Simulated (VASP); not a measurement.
Elastic constants (GPa) of a crystal from VASP with PBEsol GGA, VASP's PBE PAW potentials (set 64):

|  | xx | yy | zz | yz | xz | xy |
|---|---|---|---|---|---|---|
| xx | 470.8 | 311.7 | 216.9 | 0.0 | 0.0 | 0.0 |
| yy | 311.7 | 470.8 | 216.9 | 0.0 | 0.0 | 0.0 |
| zz | 216.9 | 216.9 | 566.5 | 0.0 | 0.0 | 0.0 |
| yz | 0.0 | 0.0 | 0.0 | 131.1 | 0.0 | 0.0 |
| xz | 0.0 | 0.0 | 0.0 | 0.0 | 131.1 | 0.0 |
| xy | 0.0 | 0.0 | 0.0 | 0.0 | 0.0 | 79.5 |

Finite-difference elastic constants of metals are sensitive to mesh and smearing; shear constants can be off by tens of GPa.

Problem. Work out the Voigt, Reuss and Hill moduli, Young's modulus and Poisson's ratio.

Solution. All eigenvalues are positive (smallest 79.5 GPa), so the crystal is stable. K_V = (C11+C22+C33+2(C12+C13+C23))/9 = (1508.1 + 2×745.5)/9 = 333.2 GPa; G_V = (1508.1 − 745.5 + 3×341.7)/15 = 119.2 GPa. From the compliances, K_R = 333.2 GPa and G_R = 108.4 GPa. Hill: K = 333.2 GPa, G = 113.8 GPa, E = 9KG/(3K+G) = 306.5 GPa, ν = (3K−2G)/(2(3K+G)) = 0.347. K/G = 2.93, above Pugh's 1.75; universal anisotropy A^U = 0.50.

Problem. With a density of 11.68 g/cm³, what are the mean sound speeds?

Solution. v_l = √((K+4G/3)/ρ) = 6.44 km/s and v_t = √(G/ρ) = 3.12 km/s. The crystal is Tc (hcp), hexagonal.

The compound is Tc in the hcp structure. It was relaxed first.
